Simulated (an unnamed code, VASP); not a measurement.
# Cross-check of SrCoO2 (infinite layer prototype) between VASP and the unnamed code

One calculation is typed for both programs; each brings its own data sets. How far apart do they land? The cell is invented: As first built, before any earlier steps moved the atoms or strained the cell (in the runner's words): infinite layer prototype, lattice guessed from radii. It may not be a known or stable phase. The cell is taken from a series of runs on this material, whose earlier steps may have relaxed, scaled, displaced or heated it; both programs get it as it stands.

Calculated with the unnamed code; plane waves, with VASP 6.6.1 beside it; PBE, DFT+U.

### Step 1. The starting structure

Symmetry: Cmmm, No. 65, orthorhombic system. The conventional cell has a = 5.515 Å, b = 5.620 Å, c = 3.415 Å, α = 90.00°, β = 90.00°, γ = 90.00°. Nearest to Sr lie 8 O at 2.61 Å. Nearest to Co lie 4 O at 1.97 Å. Nearest to O lie 2 Co at 1.97 Å and 4 Sr at 2.61 Å. O has 2 Co at 1.97 Å and 4 Sr at 2.61 Å nearest. As first built, before any earlier steps moved the atoms or strained the cell (in the runner's words): infinite layer prototype, lattice guessed from radii. Farther neighbours and most contacts between anions are not listed.

### Step 2. The unnamed code: single point, PBE, DFT+U

The unnamed code runs on its default PAW (the set named soft_2) files.

With cell and atoms fixed, the geometry can't cause a difference; cores, projectors, grids and the points listed under the comparison can.

input.yaml

```yaml
crystal:
  lattice:
    - [-3.937063853, -0.037176496, 0.0]
    - [-0.037176496, -3.937063853, -3.415201044]
    - [-0.037176496, -3.937063853, 3.415201044]
  atoms:
    - { symbol: Sr, position: [0.5, 0.0, 0.5] }
    - { symbol: Sr, position: [0.5, 0.5, 0.0] }
    - { symbol: Co, position: [0.0, 0.5, 0.5], spin: 3.0 }
    - { symbol: Co, position: [0.0, 0.0, 0.0], spin: 3.0 }
    - { symbol: O, position: [0.5, 0.5, 0.5] }
    - { symbol: O, position: [0.5, 0.0, 0.0] }
    - { symbol: O, position: [0.0, 0.25, 0.25] }
    - { symbol: O, position: [0.0, 0.75, 0.75] }
magnetization:
  spin_polarized: true
kpoints:
  mp_grid: { grid: [10, 8, 8] }
hamiltonian:
  xc: pbe
  hubbard:
    sites:
      - { species: Co, l: d, u_eff: 1.4 }
      - { site: 2, l: d, u_eff: 1.4, starting_ns: [{ spin: up, occupation_matrix: co2_major }, { spin: down, occupation_matrix: co2_minor }] }
      - { site: 3, l: d, u_eff: 1.4, starting_ns: [{ spin: up, occupation_matrix: co2_major }, { spin: down, occupation_matrix: co2_minor }] }
    projectors: ortho-atomic
    occupation_matrices:
      co2_major:
        matrix:
          - [0.945, 0.0, 0.0, 0.0, 0.003]
          - [0.0, 0.996, 0.002, 0.0, 0.0]
          - [0.0, 0.002, 0.996, 0.0, 0.0]
          - [0.0, 0.0, 0.0, 0.895, 0.0]
          - [0.003, 0.0, 0.0, 0.0, 0.998]
      co2_minor:
        matrix:
          - [0.763, 0.0, 0.0, 0.0, -0.235]
          - [0.0, 0.567, -0.397, 0.0, 0.0]
          - [0.0, -0.397, 0.567, 0.0, 0.0]
          - [0.0, 0.0, 0.0, 0.273, 0.0]
          - [-0.235, 0.0, 0.0, 0.0, 0.471]
scf:
  occupations: { method: fermi_dirac, width: 0.05 }
output:
  eigenvalues: true
```

Command:

```
$ dft run input.yaml --threads 4 --pin off --max-ram 8192MiB --backend cpu --events-out ev --progress --plain --runs-dir out
```

Numbers of over 12 decimals in the logs are rounded to 6 here.

Output:

```text
Engine: dft, aarch64-unknown-linux-gnu
Pseudopotentials: kind: paw
Pseudopotential: Sr, paw, valence charge 10, recommended cutoff 420 eV (normal), Sr.paw
Pseudopotential: Co, paw, valence charge 17, recommended cutoff 420 eV (normal), Co.paw
Pseudopotential: O, paw, valence charge 6, recommended cutoff 420 eV (normal), O.paw
Functional definition: PBE
  parameter kappa = 0.804
  parameter beta = 0.066725
  exchange = pbe_x(kappa = kappa, mu = beta*pi^2/3)
  correlation = pbe_c(beta = beta)
Crystal: 8 atoms, lattice volume = 105.865 Å³
Basis set: ecut = 420 eV, 2083 PW (Γ)
Bands: 51, of which v1, the nominal top of the filled ones, is band 39 counted from 1 (38 counted from 0)
Symmetry: 8 space group operations
Space group: Cmmm (ITA 65), of the structure as read, at distance tolerance 4.7e-5 Å
Magnetic group: BNS 65.481 (UNI 579), of the structure as read, at distance tolerance 4.7e-5 Å
k-points: 186 of 640
Non-local potential: Sr, projectors of the file, l = 0: 3, l = 1: 2, l = 2: 2
Non-local potential: Co, projectors of the file, l = 0: 3, l = 1: 2, l = 2: 3, l = 3: 1
Non-local potential: O, projectors of the file, l = 0: 2, l = 1: 2, l = 2: 1
PAW form: soft (Blöchl's): semilocal exchange-correlation on the pseudo side does not see the compensation charge
PAW one-centre angular grid: Sr, 110 points (default); XC on 64 Gauss nodes
PAW one-centre angular grid: Co, 590 points (default); XC on 64 Gauss nodes
PAW one-centre angular grid: O, 110 points (default); XC on 64 Gauss nodes
Initial density: superposition of atomic densities (chi_scale 0.1, normalization cell, long waves kept (reshape's long-wave potential 0.00 eV rms))
Starting moments: Σ|m| = 6 μB on 2 of 8 sites
Initial wavefunctions: pseudopotential atomic-orbital guess
Functional: x = pbe(κ = 0.804, μ = 0.219515), c = pbe(β = 0.066725)
SCF iter   1: F=—  HF=-19615.682301 eV  |F-HF|=—  |Δ(HF+E_count)|=         —  Δρ=1.52e-1 (↑4.59e-2 ↓1.52e-1)  dr2=2.52e1  dr2_m=4.75e0  M=4.031 μB ∫|m|=4.175 μB  β_m=0.30  ethr=3.10e-3  ⟨swp⟩=8.5  Hψ=88269  notcnv=0  defer=66
preconditioner: auto → Kerker (q_TF=auto, 2.593 Å⁻¹)  [metal: Δε(μ)=0.002 eV  Ē_g=12.462 eV  σ=0.050 eV  W_gap=0.01  n_scr=34 (ndim 8)  ℏωp=27.5 eV  f_vac=0.000  D(μ)=4.09/eV (n_scr^D=34)]
spin=Collinear: Kerker preconditioning applied to the charge; magnetization (m = ρ↑ − ρ↓) channel mixes plain (no charge-response kernel on spin).
SCF iter   2: F=—  HF=-19613.329476 eV  |F-HF|=—  |Δ(HF+E_count)|=    2.35e0  Δρ=4.88e-2 (↑3.66e-2 ↓4.88e-2)  dr2=3.28e0  dr2_m=4.34e-1  M=4.811 μB ∫|m|=5.086 μB  β_m=0.30  ethr=3.10e-3  ⟨swp⟩=3.0  Hψ=41908  notcnv=0  defer=1425
SCF iter   3: F=—  HF=-19613.205125 eV  |F-HF|=—  |Δ(HF+E_count)|=   1.24e-1  Δρ=3.28e-2 (↑1.94e-2 ↓3.28e-2)  dr2=1.29e0  dr2_m=2.56e-1  M=4.760 μB ∫|m|=4.992 μB  β_m=0.30  ethr=3.10e-3  ⟨swp⟩=2.2  Hψ=28060  notcnv=0  defer=1365
SCF iter   4: F=—  HF=-19613.109868 eV  |F-HF|=—  |Δ(HF+E_count)|=   9.53e-2  Δρ=1.33e-2 (↑1.33e-2 ↓1.21e-2)  dr2=2.51e-1  dr2_m=9.87e-2  M=4.917 μB ∫|m|=5.112 μB  β_m=1.00  ethr=1.65e-3  ⟨swp⟩=3.0  Hψ=33073  notcnv=0  defer=1376
SCF iter   5: F=—  HF=-19613.160879 eV  |F-HF|=—  |Δ(HF+E_count)|=   5.10e-2  Δρ=8.08e-3 (↑6.06e-3 ↓8.08e-3)  dr2=1.85e-1  dr2_m=8.74e-3  M=4.965 μB ∫|m|=5.217 μB  β_m=1.00  ethr=3.22e-4  ⟨swp⟩=3.6  Hψ=37025  notcnv=0  defer=1318
SCF iter   6: F=—  HF=-19613.148119 eV  |F-HF|=—  |Δ(HF+E_count)|=   1.28e-2  Δρ=6.29e-3 (↑3.08e-3 ↓6.29e-3)  dr2=4.07e-2  dr2_m=7.33e-3  M=4.931 μB ∫|m|=5.179 μB  β_m=0.30  ethr=2.37e-4  ⟨swp⟩=3.1  Hψ=33170  notcnv=0  defer=1268
SCF iter   7: F=—  HF=-19613.166271 eV  |F-HF|=—  |Δ(HF+E_count)|=   1.82e-2  Δρ=3.99e-3 (↑1.47e-3 ↓3.99e-3)  dr2=1.34e-2  dr2_m=3.60e-3  M=4.943 μB ∫|m|=5.182 μB  β_m=0.30  ethr=5.21e-5  ⟨swp⟩=2.2  Hψ=30989  notcnv=0  defer=1261
SCF iter   8: F=—  HF=-19613.177491 eV  |F-HF|=—  |Δ(HF+E_count)|=   1.12e-2  Δρ=2.04e-3 (↑1.97e-3 ↓2.04e-3)  dr2=3.12e-3  dr2_m=1.97e-3  M=4.948 μB ∫|m|=5.186 μB  β_m=0.30  ethr=1.71e-5  ⟨swp⟩=2.2  Hψ=32175  notcnv=0  defer=1261
SCF iter   9: F=—  HF=-19613.182197 eV  |F-HF|=—  |Δ(HF+E_count)|=   4.71e-3  Δρ=1.31e-3 (↑1.31e-3 ↓9.84e-4)  dr2=7.04e-4  dr2_m=8.90e-4  M=4.955 μB ∫|m|=5.187 μB  β_m=0.30  ethr=4.00e-6  ⟨swp⟩=2.0  Hψ=33417  notcnv=0  defer=1261
Mixer restart at iter 9: flushing history
spin-set hold released at iteration 9 (site moments contracting): the magnetisation degrees of freedom join the quasi-Newton model from the next iteration; the mixer history was flushed
SCF iter  10: F=—  HF=-19613.185583 eV  |F-HF|=—  |Δ(HF+E_count)|=   3.39e-3  Δρ=1.02e-3 (↑1.02e-3 ↓7.80e-4)  dr2=6.85e-4  dr2_m=4.57e-4  M=4.958 μB ∫|m|=5.187 μB  β_m=0.65  ethr=9.02e-7  ⟨swp⟩=2.1  Hψ=26651  notcnv=0  defer=1261
SCF iter  11: F=—  HF=-19613.190278 eV  |F-HF|=—  |Δ(HF+E_count)|=   4.70e-3  Δρ=7.37e-4 (↑2.62e-4 ↓7.37e-4)  dr2=5.10e-4  dr2_m=8.33e-5  M=4.966 μB ∫|m|=5.185 μB  β_m=0.79  ethr=8.79e-7  ⟨swp⟩=2.0  Hψ=33430  notcnv=0  defer=1261
SCF iter  12: F=—  HF=-19613.190519 eV  |F-HF|=—  |Δ(HF+E_count)|=   2.40e-4  Δρ=8.03e-4 (↑3.89e-4 ↓8.03e-4)  dr2=1.05e-3  dr2_m=6.74e-5  M=4.968 μB ∫|m|=5.186 μB  β_m=0.79  ethr=6.54e-7  ⟨swp⟩=2.0  Hψ=33355  notcnv=0  defer=1260
SCF iter  13: F=—  HF=-19613.190500 eV  |F-HF|=—  |Δ(HF+E_count)|=   1.84e-5  Δρ=5.03e-4 (↑2.44e-4 ↓5.03e-4)  dr2=3.31e-4  dr2_m=2.58e-5  M=4.965 μB ∫|m|=5.178 μB  β_m=0.89  ethr=6.54e-7  ⟨swp⟩=2.0  Hψ=32550  notcnv=0  defer=1260
SCF iter  14: F=—  HF=-19613.190484 eV  |F-HF|=—  |Δ(HF+E_count)|=   1.67e-5  Δρ=2.68e-4 (↑1.39e-4 ↓2.68e-4)  dr2=1.03e-4  dr2_m=1.23e-5  M=4.964 μB ∫|m|=5.176 μB  β_m=0.94  ethr=4.24e-7  ⟨swp⟩=2.0  Hψ=23308  notcnv=0  defer=1262
SCF iter  15: F=—  HF=-19613.190471 eV  |F-HF|=—  |Δ(HF+E_count)|=   1.26e-5  Δρ=5.20e-5 (↑2.27e-5 ↓5.20e-5)  dr2=2.92e-6  dr2_m=5.92e-7  M=4.964 μB ∫|m|=5.176 μB  β_m=0.97  ethr=1.33e-7  ⟨swp⟩=2.0  Hψ=25761  notcnv=0  defer=1262
SCF iter  16: F=—  HF=-19613.190472 eV  |F-HF|=—  |Δ(HF+E_count)|=   1.04e-6  Δρ=3.54e-5 (↑2.86e-5 ↓3.54e-5)  dr2=2.47e-6  dr2_m=9.68e-8  M=4.964 μB ∫|m|=5.176 μB  β_m=0.99  ethr=3.75e-9  ⟨swp⟩=2.0  Hψ=32547  notcnv=0  defer=1262
SCF iter  17: F=—  HF=-19613.190472 eV  |F-HF|=—  |Δ(HF+E_count)|=   1.54e-7  Δρ=1.47e-5 (↑7.44e-6 ↓1.47e-5)  dr2=3.56e-7  dr2_m=2.30e-8  M=4.964 μB ∫|m|=5.176 μB  β_m=0.95  ethr=3.16e-9  ⟨swp⟩=2.1  Hψ=28553  notcnv=0  defer=1262
SCF iter  18: F=—  HF=-19613.190472 eV  |F-HF|=—  |Δ(HF+E_count)|=   8.35e-9  Δρ=1.10e-5 (↑5.94e-6 ↓1.10e-5)  dr2=2.12e-7  dr2_m=8.28e-9  M=4.964 μB ∫|m|=5.176 μB  β_m=0.94  ethr=4.56e-10  ⟨swp⟩=2.0  Hψ=26512  notcnv=0  defer=1262
SCF iter  19: F=-19613.190472 eV  HF=-19613.190472 eV  |F-HF|=6.73e-10  |Δ(HF+E_count)|=   2.66e-8  Δρ=1.27e-6 (↑6.52e-7 ↓1.27e-6)  dr2=2.27e-9  dr2_m=3.85e-10  M=4.964 μB ∫|m|=5.176 μB  ethr=1.28e-10  ⟨swp⟩=9.7  Hψ=65965  notcnv=0
SCF 1 converged in 19 iterations: F = -19613.190472 eV  dr2 = 2.27e-9
  greatest PAW one-centre occupation: 1.002 electrons in one spin orbital (limit 2), on the Co atom at site 3 (counted from 0), in its partial waves of l = 1
SCF converged after 19 iterations
Magnetization: 4.9639 μB (41.4819 up, 36.5181 down)
Absolute magnetization: 5.1751 μB (∫|ρ↑−ρ↓|, with the PAW one-centre terms)
Spin contamination: 0.0746 ħ² per cell (⟨S²⟩ above its minimum at these occupations)
Per-site moments (μB) at R_I (Å): [(-0.00314807, 1.074985), (-0.00314807, 1.074985), (2.099003, 0.812056), (2.099003, 0.812056), (0.118798, 0.812056), (0.118798, 0.812056), (0.117804, 0.812056), (0.117804, 0.812056)]
Free energy (F): -19613.190472 eV
Harris-Foulkes:  -19613.190472 eV  (|F-HF|=6.73e-10)
Internal energy: -19613.171383 eV  (E = F + TS)
E sigma→0 (E₀):  -19613.180927 eV
Entropy (-TS):   -0.019090 eV (-2.386 meV/atom)
Fermi energy:    11.203502 eV
--- Per-component energies (eV) ---
  E_band       = -820.472541
  E_kinetic    = 2088.962992
  E_local      = -10137.698146  (includes V_loc(G=0)·N_el)
  E_nonlocal   = 1517.290805
  E_hartree    = 4014.900646
  E_xc         = -958.484945
  E_vxc        = -1109.264706  (∫ρ·V_xc dr)
  E_hubbard    = 1.194657  (on-site DFT+U / exact-exchange correction)
  E_vhub       = -8.070306  (the Hubbard potential's part of the band-sum identity)
  E_paw        = -9053.531253  (= ΣΔE_a)
  E_vpaw       = -1201.505095  (= ΣTr[D̂ρ^β])
  E_aug_tail   = 0.009982  (compensation charges beyond the density's cutoff)
  E_ewald      = -7085.816121
  E_smearing   = -0.019090  (= −TS)
  E_closure    = 0.000000  (closes the sum)
  Σ components = -19613.190472   (vs F -19613.190472, Δ=0.00e0)
--- Specified on-site occupations, and those of the state reported ---
  electrons in the specified blocks: 14.9420 specified, 14.9423 found
  site 2 (l=d) ↓: largest change of an orbital's occupation 0.0071; electrons 2.6410 specified, 2.6450 found; spectral distance 0.0075
  site 3 (l=d) ↓: largest change of an orbital's occupation 0.0071; electrons 2.6410 specified, 2.6450 found; spectral distance 0.0075
  site 2 (l=d) ↑: largest change of an orbital's occupation 0.0028; electrons 4.8300 specified, 4.8262 found; spectral distance 0.0029
  site 3 (l=d) ↑: largest change of an orbital's occupation 0.0028; electrons 4.8300 specified, 4.8262 found; spectral distance 0.0029
--- Band table (eV; the first three rows and the last of 372) ---
  k-point 0 ↑: bands = [... 35 lower, 8.4198, 8.6901, 8.9082, 9.0665, 9.0691, 9.2506, 10.1401, 12.2399, ... 8 higher]
  k-point 1 ↑: bands = [... 35 lower, 8.4067, 8.6883, 8.9140, 9.0632, 9.0645, 9.2182, 10.0806, 12.4017, ... 8 higher]
  k-point 2 ↑: bands = [... 35 lower, 8.3714, 8.7302, 8.9706, 9.0554, 9.1117, 9.1338, 9.9310, 12.8422, ... 8 higher]
  k-point 185 ↓: bands = [... 35 lower, 10.9019, 11.6379, 11.7301, 11.8232, 12.3960, 12.7597, 14.4272, 14.8184, ... 8 higher]
Occupation matrices written to <dir>
```

It took 65 s on 4 threads of Arm Neoverse V1, shared host; peak memory 1.6 GiB.

Reading the cycles: dr2 is the Hartree energy of the density residual (eV), the measure of convergence; HF is the Harris–Foulkes estimate of the energy, which meets the free energy F at convergence.

(Continued in part 2 of 2.)

[Lines on the potential files, build, host, timing and source positions are cut from VASP's logs without a mark.]

[Logs are printed without paths, hosts, clocks, repeated set-up lines and the standing remarks that a program may print on its own settings, such as how far it seeks lower states.]

[Hosts, paths, dates, database ids (printed as entryN), source tags and the programs' standing remarks are cut or masked in the printed files.]

[VASP runs that did not converge can be left out without a line of their own.]
